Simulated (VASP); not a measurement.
OSZICAR of a VASP run on MgSe (relaxed from the rock salt structure, space group Fm-3m):

### OSZICAR
```
       N       E                     dE             d eps       ncg     rms          rms(c)
DAV:   1     0.234645967714E+02    0.23465E+02   -0.36135E+03   464   0.780E+02
DAV:   2    -0.737421015491E+01   -0.30839E+02   -0.29162E+02   632   0.101E+02
DAV:   3    -0.840227755971E+01   -0.10281E+01   -0.10281E+01   544   0.252E+01
DAV:   4    -0.840587019957E+01   -0.35926E-02   -0.35926E-02   752   0.164E+00
DAV:   5    -0.840587423860E+01   -0.40390E-05   -0.40390E-05   576   0.370E-02    0.292E+00
DAV:   6    -0.815425535786E+01    0.25162E+00   -0.51611E-01   496   0.332E+00    0.184E+00
DAV:   7    -0.810827013633E+01    0.45985E-01   -0.21108E-01   592   0.223E+00    0.878E-01
DAV:   8    -0.810597091839E+01    0.22992E-02   -0.71956E-03   568   0.591E-01    0.192E-01
DAV:   9    -0.810593630519E+01    0.34613E-04   -0.11399E-04   600   0.782E-02    0.118E-01
DAV:  10    -0.810593361592E+01    0.26893E-05   -0.10227E-04   552   0.515E-02    0.211E-02
DAV:  11    -0.810593202448E+01    0.15914E-05   -0.69318E-06   536   0.145E-02    0.618E-03
DAV:  12    -0.810593208107E+01   -0.56589E-07   -0.34623E-07   272   0.391E-03
   1 F= -.81059321E+01 E0= -.81059321E+01  d E =-.810593E+01
```

Which electronic solver shows in the log?

It is blocked Davidson (ALGO = Normal, or the opening steps of other solvers). The INCAR had ALGO = Normal.

Can the final energy be trusted as converged?

The run converged. It stopped with EDIFF = 1E-6, NELM = 100, NSW = 40 and EDIFFG = -0.02 after 1 ionic step (PBEsol GGA, plane waves, VASP's PBE PAW potentials (set 64)).

The structure was generated: MgSe was put into the rock salt type (Fm-3m), which need not be its known phase. It was relaxed first, which changed the volume by -10 %.
